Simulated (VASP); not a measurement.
# CaCrF6 (P1) in VASP: single point with r2SCAN

Aim: the single point of CaCrF6 with r2SCAN.

Program: VASP 6.6.1. These are calculated values, not measurements. Logs are shortened: lines on timing, memory, paths and dates and some standing lists are left out, and cuts for length are marked.

## Step 1: The cell of the first run

The typed cell holds 8 atoms: a = 5.540 Å, b = 5.527 Å, c = 5.796 Å, α = 118.06°, β = 118.37°, γ = 60.11°.

## Step 2: Single point, r2SCAN

File POSCAR:

```
CaCrF6
1.0
    2.7778200000      4.7930010000      0.0061550000
   -2.7645550000      4.7853420000      0.0202590000
   -0.0168920000     -3.1792980000      4.8459810000
Cr Ca F
1 1 6
Direct
    0.9800470000      0.0129570000      0.9914620000
    0.5209150000      0.4881350000      0.5098750000
    0.2238330000      0.6373240000      0.7594820000
    0.9437240000      0.2313510000      0.7833360000
    0.6245520000      0.9167990000      0.7488850000
    0.7676830000      0.3716540000      0.2110710000
    0.0763100000      0.7986980000      0.2333340000
    0.3859200000      0.0506770000      0.2206860000
```

File INCAR.step1:

```
SYSTEM = CaCrF6
PREC     = Accurate       ! precision mode
ENCUT    = 520            ! plane-wave cutoff, eV
ISMEAR   = -1             ! smearing method
SIGMA    = 0.1            ! smearing width, eV
LREAL    = .FALSE.        ! projectors in reciprocal space
LASPH    = .TRUE.         ! aspherical terms in the spheres
NELM     = 100            ! most SCF steps
NBANDS   = 42             ! bands
GGA      = PE             ! functional
ALGO     = Normal         ! electronic algorithm
EDIFF    = 1E-4           ! SCF threshold, eV
LWAVE    = .TRUE.         ! write WAVECAR
LCHARG   = .FALSE.        ! write CHGCAR
```

File INCAR.step2:

```
SYSTEM = CaCrF6
PREC     = Accurate       ! precision mode
ENCUT    = 520            ! plane-wave cutoff, eV
EDIFF    = 1E-7           ! SCF threshold, eV
ISMEAR   = -1             ! smearing method
SIGMA    = 0.1            ! smearing width, eV
LREAL    = .FALSE.        ! projectors in reciprocal space
LASPH    = .TRUE.         ! aspherical terms in the spheres
NELM     = 100            ! most SCF steps
ALGO     = Normal         ! electronic algorithm
ISIF     = 2              ! what is computed and relaxed
LWAVE    = .FALSE.        ! write WAVECAR
LCHARG   = .FALSE.        ! write CHGCAR
METAGGA  = R2SCAN         ! meta-GGA
LMIXTAU  = .TRUE.       
NBANDS   = 42             ! bands
ISTART   = 1
```

File KPOINTS:

```
Automatic mesh
0
G
  4 4 4
  0 0 0
```

Potentials or basis: VASP PAW PBE potentials, release 64 (Cr_pv, Ca_sv, F).

On the command line:

```console
$ cat potpaw_PBE.64/Cr_pv/POTCAR potpaw_PBE.64/Ca_sv/POTCAR potpaw_PBE.64/F/POTCAR > POTCAR
$ cp INCAR.step1 INCAR
$ mpirun -np 1 vasp_std > vasp.out
$ cp INCAR.step2 INCAR
$ mpirun -np 1 vasp_std > vasp.out
```

OUTCAR:

```text
SYSTEM = CaCrF6
   PREC = Accurate
   ENCUT = 520
   EDIFF = 1E-7
   ISMEAR = -1
   LREAL = .FALSE.
   LASPH = .TRUE.
   NELM = 100
   ISIF = 2
   METAGGA = R2SCAN
   ISTART = 1

 ion  position               nearest neighbor table
   1  0.980  0.013  0.991-   6 1.91   5 1.96   4 1.96   7 1.97   8 2.06   3 2.06
   2  0.521  0.488  0.510-   3 2.30   4 2.30   5 2.32   6 2.37   8 2.45   7 2.49
   3  0.224  0.637  0.759-   1 2.06   2 2.30
   4  0.944  0.231  0.783-   1 1.96   2 2.30
   5  0.625  0.917  0.749-   1 1.96   2 2.32
   6  0.768  0.372  0.211-   1 1.91   2 2.37
   7  0.076  0.799  0.233-   1 1.97   2 2.49
   8  0.386  0.051  0.221-   1 2.06   2 2.45

  LATTYP: Found a triclinic cell.
 ALAT       =     5.5265425749
 B/A-ratio  =     1.0023955388
 C/A-ratio  =     1.0550210728
 COS(alpha) =     0.0000422008
 COS(beta)  =     0.4801986060
 COS(gamma) =     0.4983315179

  Lattice vectors:

 A1 = (   2.7645550000,  -4.7853420000,  -0.0202590000)
 A2 = (  -2.7778200000,  -4.7930010000,  -0.0061550000)
 A3 = (   2.7814470000,  -1.6060440000,  -4.8662400000)

Analysis of symmetry for initial positions (statically):
=====================================================================
 Subroutine PRICEL returns:
 Original cell was already a primitive cell.

 Routine SETGRP: Setting up the symmetry group for a
 triclinic supercell.

 Subroutine GETGRP returns: Found  1 space group operations
 (whereof  1 operations were pure point group operations)
 out of a pool of  2 trial point group operations.

The static configuration has the point symmetry C_1 .

Analysis of symmetry for dynamics (positions and initial velocities):
=====================================================================
 Subroutine PRICEL returns:
 Original cell was already a primitive cell.

 Routine SETGRP: Setting up the symmetry group for a
 triclinic supercell.

 Subroutine GETGRP returns: Found  1 space group operations
 (whereof  1 operations were pure point group operations)
 out of a pool of  2 trial point group operations.

The dynamic configuration has the point symmetry C_1 .

 Subroutine INISYM returns: Found  1 space group operations
 (whereof  1 operations are pure point group operations),
 and found     1 'primitive' translations

----------------------------------------------------------------------------------------

                                     Primitive cell

  volume of cell :     128.8604

  direct lattice vectors                    reciprocal lattice vectors
     2.777820000  4.793001000  0.006155000     0.180459570  0.103962447  0.068835582
    -2.764555000  4.785342000  0.020259000    -0.180399618  0.104464760  0.067907260
    -0.016892000 -3.179298000  4.845981000     0.000524968 -0.000568768  0.205985245

  length of vectors
     5.539781622  5.526542575  5.795839280     0.219344898  0.219244849  0.205986699

  position of ions in fractional coordinates (direct lattice)
     0.980047000  0.012957000  0.991462000
     0.520915000  0.488135000  0.509875000
     0.223833000  0.637324000  0.759482000
     0.943724000  0.231351000  0.783336000
     0.624552000  0.916799000  0.748885000
     0.767683000  0.371654000  0.211071000
     0.076310000  0.798698000  0.233334000
     0.385920000  0.050677000  0.220686000

  ion indices of the primitive-cell ions
   primitive index   ion index
                 1           1
                 2           2
                 3           3
                 4           4
                 5           5
                 6           6
                 7           7
                 8           8

----------------------------------------------------------------------------------------

 KPOINTS: Automatic mesh

Automatic generation of k-mesh.
 Grid dimensions read from file:
 generate k-points for:    4    4    4

 Generating k-lattice:

  Cartesian coordinates                     Fractional coordinates (reciprocal lattice)
     0.045114892  0.025990612  0.017208896     0.250000000 -0.000000000  0.000000000
    -0.045099904  0.026116190  0.016976815    -0.000000000  0.250000000  0.000000000
     0.000131242 -0.000142192  0.051496311     0.000000000  0.000000000  0.250000000

  Length of vectors
     0.054836224  0.054811212  0.051496675

  Shift w.r.t. Gamma in fractional coordinates (k-lattice)
     0.000000000  0.000000000  0.000000000

 Subroutine IBZKPT returns following result:
 ===========================================

 Found     36 irreducible k-points:

 Following reciprocal coordinates:
            Coordinates               Weight
  0.000000  0.000000  0.000000      1.000000
  0.250000 -0.000000  0.000000      2.000000
  0.500000 -0.000000  0.000000      1.000000
  0.000000  0.250000  0.000000      2.000000
  0.250000  0.250000  0.000000      2.000000
  0.500000  0.250000 -0.000000      2.000000
[... 16 lines left out ...]
  0.000000 -0.250000  0.250000      2.000000
  0.250000 -0.250000  0.250000      2.000000
 [... further k-points ...]
   k-points           NKPTS =     36   k-points in BZ     NKDIM =     36   number of bands    NBANDS=     42
   number of dos      NEDOS =    301   number of ions     NIONS =      8
   total plane-waves  NPLWV =  84672
   dimension x,y,z NGX =    42 NGY =   42 NGZ =   48
   dimension x,y,z NGXF=    84 NGYF=   84 NGZF=   96
   ions per type =               1   1   6
   NGX,Y,Z   is equivalent  to a cutoff of  12.60, 12.63, 13.77 a.u.
   NGXF,Y,Z  is equivalent  to a cutoff of  25.21, 25.27, 27.54 a.u.
 SYSTEM =  CaCrF6
   PREC   = accura    normal or accurate (medium, high low for compatibility)
   ISTART =      1    job   : 0-new  1-cont  2-samecut
   ICHARG =      0    charge: 1-file 2-atom 10-const
   ISPIN  =      1    spin polarized calculation?
   LNONCOLLINEAR =      F non collinear calculations
   LSORBIT =      F    spin-orbit coupling
   LASPH  =      T    aspherical Exc in radial PAW
   ENCUT  =  520.0 eV  38.22 Ry    6.18 a.u.  10.30 10.28 10.78*2*pi/ulx,y,z
   NELM   =    100;   NELMIN=  2; NELMDL=  0     # of ELM steps
   EDIFF  = 0.1E-06   stopping-criterion for ELM
   LREAL  =      F    real-space projection
   EDIFFG = 0.1E-05   stopping-criterion for IOM
   NSW    =      0    number of steps for IOM
   IBRION =     -1    ionic relax: 0-MD 1-quasi-New 2-CG
   NFREE  =      0    steps in history (QN), initial steepest desc. (CG)
   ISIF   =      2    stress and relaxation
   ISYM   =      2    0-nonsym 1-usesym 2-fastsym
   POTIM  = 0.5000    time-step for ionic-motion
   TEBEG  =    0.0;   TEEND  =   0.0 temperature during run
   PSTRESS=    0.0 pullay stress
   NELECT =      64.0000    total number of electrons
   NUPDOWN=      -1.0000    fix difference up-down
   EMIN   =  10.00;   EMAX   =-10.00  energy-range for DOS
   EFERMI =   0.00;   METHOD = LEGACY
   ISMEAR =    -1;   SIGMA  =   0.10  broadening in eV -4-tet -1-fermi 0-gaus
   EFERMI_NEDOS =   21; number of points for ismear=-14 and -15
   IALGO  =     38    algorithm
   IMIX   =      4    mixing-type and parameters
     AMIX     =   0.40;   BMIX     =  1.00
     AMIX_MAG =   1.60;   BMIX_MAG =  1.00
  volume/ion in A,a.u.               =      16.11       108.70
  Fermi-wavevector in a.u.,A,eV,Ry     =   1.296468  2.449969 22.869060  1.680829
  Thomas-Fermi vector in A             =   2.427922
   LORBIT       =      0    0 simple, 1 ext, 2 COOP (PROOUT), +10 PAW based schemes
   METAGGA = R2SCAN    functional components
   LHFCALC =     F    Hartree Fock is set to
   AEXX    =    0.0000 exact exchange contribution
   IVDW    =     0    specifies the selected vdW correction
   LEPSILON=     F    determine dielectric tensor
   LRPA    =     F    only Hartree local field effects (RPA)
 non-spin polarized calculation
  energy-cutoff  :      520.00
  volume of cell :      128.86
 maximum number of plane-waves:      3486
 NGX is ok and might be reduce to    42
   NGX = 21   NGY = 21   NGZ = 21

 number of electron      64.0000000 magnetization

 Free energy of the ion-electron system (eV)
  ---------------------------------------------------
  ext. energy  EPLUGINS =         0.00000000
  ---------------------------------------------------
  free energy    TOTEN  =       -63.91235149 eV

  energy without entropy =      -63.53613833  energy(sigma->0) =      -63.72424491

 E-fermi :  -1.4521     XC(G=0):  -8.9122

 val. band max:       -3.5400481101   @ k =   0.0000   0.0000   0.0000
 cond. band min:      -1.4489844034   @ k =   0.0000   0.0000   0.0000
 fundamental gap:      2.0910637067
 Fermi energy:        -1.4520939185

 k-point     1 :       0.0000    0.0000    0.0000
  band No.  band energies     occupation
      1     -47.6680      2.00000
      2     -47.6356      2.00000
      3     -47.6122      2.00000
      4     -41.6043      2.00000
      5     -25.1598      2.00000
      6     -24.9254      2.00000
[... 34 lines left out ...]
     41       6.1284      0.00000
     42       7.3784      0.00000

 k-point     2 :       0.2500   -0.0000    0.0000
  band No.  band energies     occupation
      1     -47.6680      2.00000
      2     -47.6356      2.00000
      3     -47.6122      2.00000
      4     -41.6042      2.00000
      5     -25.1639      2.00000
      6     -24.9257      2.00000
[... 34 lines left out ...]
     41       6.0990      0.00000
     42       7.2747      0.00000

 k-point     3 :       0.5000   -0.0000    0.0000
  band No.  band energies     occupation
      1     -47.6680      2.00000
      2     -47.6357      2.00000
      3     -47.6123      2.00000
      4     -41.6042      2.00000
      5     -25.1677      2.00000
      6     -24.9226      2.00000
[... 34 lines left out ...]
     41       6.7855      0.00000
     42       7.0791      0.00000

 k-point     4 :       0.0000    0.2500    0.0000
  band No.  band energies     occupation
      1     -47.6681      2.00000
      2     -47.6356      2.00000
      3     -47.6122      2.00000
      4     -41.6042      2.00000
      5     -25.1581      2.00000
      6     -24.9435      2.00000
[... 844 lines left out ...]
     41       6.4158      0.00000
     42       7.1868      0.00000

 k-point    23 :       0.0000   -0.2500    0.2500
  band No.  band energies     occupation
      1     -47.6681      2.00000
      2     -47.6356      2.00000
      3     -47.6122      2.00000
      4     -41.6042      2.00000
      5     -25.1553      2.00000
      6     -24.9345      2.00000
[... 34 lines left out ...]
     41       6.0986      0.00000
     42       7.2353      0.00000

 k-point    24 :       0.2500   -0.2500    0.2500
  band No.  band energies     occupation
      1     -47.6681      2.00000
      2     -47.6356      2.00000
      3     -47.6123      2.00000
      4     -41.6042      2.00000
      5     -25.1524      2.00000
      6     -24.9226      2.00000
[... 34 lines left out ...]
     41       6.5449      0.00000
     42       7.3619      0.00000

 [... further k-points ...]

------------------------ aborting loop because EDIFF is reached ----------------------------------------

  FORCE on cell =-STRESS in cart. coord.  units (eV):
  Direction    XX          YY          ZZ          XY          YZ          ZX
  --------------------------------------------------------------------------------------
  -------------------------------------------------------------------------------------
  Total      -12.7598502    -12.4776591    -10.3033630     -0.7588668     -0.1533940     -0.2775304
  in kB     -158.6488048   -155.1402000   -128.1062238     -9.4353230     -1.9072150     -3.4506573
  external PRESSURE =    -147.2984096 kB  Pullay stress =       0.0000000 kB

 VOLUME and BASIS-vectors are now :
 -----------------------------------------------------------------------------
  energy-cutoff  :      520.00
  volume of cell :      128.86
      direct lattice vectors                 reciprocal lattice vectors
     2.777820000  4.793001000  0.006155000     0.180459570  0.103962447  0.068835582
    -2.764555000  4.785342000  0.020259000    -0.180399618  0.104464760  0.067907260
    -0.016892000 -3.179298000  4.845981000     0.000524968 -0.000568768  0.205985245

 POSITION                                       TOTAL-FORCE (eV/Angst)
 -----------------------------------------------------------------------------------
      2.66983      1.60722      4.81090         1.667750      0.547247      0.459588
      0.08892      3.21159      2.48394        -0.331704     -0.252060     -0.398782
     -1.15298      1.70803      3.69472        -1.930629     -0.117546      0.975042
      1.96868      3.13991      3.80653         0.440933     -1.943219      0.843928
     -0.81230      4.99975      3.65150         0.986199      1.659138      1.337089
      1.10146      4.78694      1.03510         1.736157     -0.220038     -0.993474
     -2.00001      3.44596      1.14738        -0.805721      1.553929     -1.352913
      0.92819      1.39060      1.07284        -1.762985     -1.227451     -0.870477
 -----------------------------------------------------------------------------------
    total drift:                               -0.008738      0.001014      0.001343

  FREE ENERGIE OF THE ION-ELECTRON SYSTEM (eV)
  ---------------------------------------------------
  free  energy   TOTEN  =       -63.9123514857 eV

  energy  without entropy=      -63.5361383314  energy(sigma->0) =      -63.72424491
```

It took 13 min on 1 thread of Intel Xeon 6975P-C (Granite Rapids), shared host; peak memory 0.41 GiB.

Results:

```
Free energy            : -63.9124 eV
Pressure               : -14.7 GPa
Largest force          : 2.348 eV/Å
Band gap on the k mesh : zero (bands 32 and 33 overlap by 0.03 eV)
```

Forces in eV/Å, atoms in the order of the input:
```
Cr   1.668  0.547  0.460
Ca  -0.332 -0.252 -0.399
F   -1.931 -0.118  0.975
F    0.441 -1.943  0.844
F    0.986  1.659  1.337
F    1.736 -0.220 -0.993
F   -0.806  1.554 -1.353
F   -1.763 -1.227 -0.870
```

Levels at points of the mesh, in eV from the Fermi level:
| k point | band 29 | band 30 | band 31 | band 32 | band 33 | band 34 |
| --- | --- | --- | --- | --- | --- | --- |
| (0.00, 0.00, 0.00) | -2.44 | -2.27 | -2.09 | 0.00 | 0.03 | 0.04 |
| (0.50, 0.00, 0.00) | -2.41 | -2.24 | -2.09 | 0.03 | 0.07 | 0.13 |
| (0.00, 0.50, 0.00) | -2.41 | -2.28 | -2.16 | 0.04 | 0.07 | 0.12 |
| (0.50, 0.50, 0.00) | -2.42 | -2.35 | -2.20 | 0.01 | 0.07 | 0.12 |
| (0.00, 0.00, 0.50) | -2.49 | -2.31 | -2.18 | 0.06 | 0.10 | 0.11 |
| (0.50, 0.00, 0.50) | -2.54 | -2.29 | -2.23 | 0.01 | 0.08 | 0.11 |
| (0.00, 0.50, 0.50) | -2.51 | -2.30 | -2.11 | 0.01 | 0.08 | 0.12 |
| (0.50, 0.50, 0.50) | -2.44 | -2.27 | -2.12 | 0.04 | 0.07 | 0.12 |

Caveat: the cell stands under tension; the PAW data sets were made with another functional, which shifts forces and pressure a little; the run has no spin polarisation; semilocal functionals often make such compounds metallic where correlation or magnetic order opens a gap, which also shifts bond lengths.
